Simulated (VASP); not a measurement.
Computed with LDA (Ceperley-Alder, Perdew-Zunger), VASP's LDA PAW potentials (set 64) (plane waves; VASP).

The input files of a VASP run:

### INCAR
```
SYSTEM = V3Si
PREC = Accurate
ENCUT = 500
EDIFF = 1E-6
NELM = 100
ALGO = Normal
LREAL = .FALSE.
LASPH = .TRUE.
ISMEAR = 1
SIGMA = 0.1
LMAXMIX = 4
LWAVE = .FALSE.
LCHARG = .FALSE.
IBRION = 2
ISIF = 3
NSW = 40
EDIFFG = -0.02
PSTRESS = 200
```

File KPOINTS:
```
kpoints
0
gamma
  7 7 7
```

File POSCAR:
```
V3Si
1.0
  4.4938352363   0.0000000000   0.0000000000
  0.0000000000   4.4938352363   0.0000000000
  0.0000000000   0.0000000000   4.4938352363
V Si
6 2
Cart
  1.1234588091   0.0000000000   2.2469176181
  2.2469176181   1.1234588091   0.0000000000
  2.2469176181   3.3703764272   0.0000000000
  3.3703764272   0.0000000000   2.2469176181
  0.0000000000   2.2469176181   3.3703764272
  0.0000000000   2.2469176181   1.1234588091
  2.2469176181   2.2469176181   2.2469176181
  0.0000000000   0.0000000000   0.0000000000
```

POTCAR, in this order: V_sv Si (LDA.64 set). Program: vasp_std.

Task: Estimate the energy per atom (σ→0), volume per atom, band gap (on the k-mesh).

Result: 
The energy per atom (σ→0) is -9.408 eV/atom and the band gap (on the k-mesh) is none (metal, semimetal or under 0.01 eV). The volume per atom is 11.33 Å³/atom.

**OSZICAR**
```
...
       N       E                     dE             d eps       ncg     rms          rms(c)
DAV:   1    -0.752710612511E+02   -0.31799E-01   -0.15300E-01  2111   0.345E+00    0.101E+00
DAV:   2    -0.752648737167E+02    0.61875E-02   -0.46762E-02  2150   0.145E+00    0.202E-01
DAV:   3    -0.752646143519E+02    0.25936E-03   -0.11115E-03  2237   0.199E-01    0.922E-02
DAV:   4    -0.752645346871E+02    0.79665E-04   -0.58905E-04  2215   0.788E-02    0.232E-02
DAV:   5    -0.752645236427E+02    0.11044E-04   -0.56116E-05  2402   0.362E-02    0.217E-02
DAV:   6    -0.752645230731E+02    0.56952E-06   -0.40386E-06  1796   0.141E-02
   3 F= -.63948333E+02 E0= -.63946633E+02  d E =-.103487E-03
```

The compound is V3Si in the A15 structure. This run relaxes it under an external pressure of 20 GPa. F and E0 in the last line of OSZICAR include the pressure–volume term; the energy per atom given above doesn't. Symmetry was kept, so distortions that lower it aren't found. The run is not spin-polarised, so no magnetic state was tried.
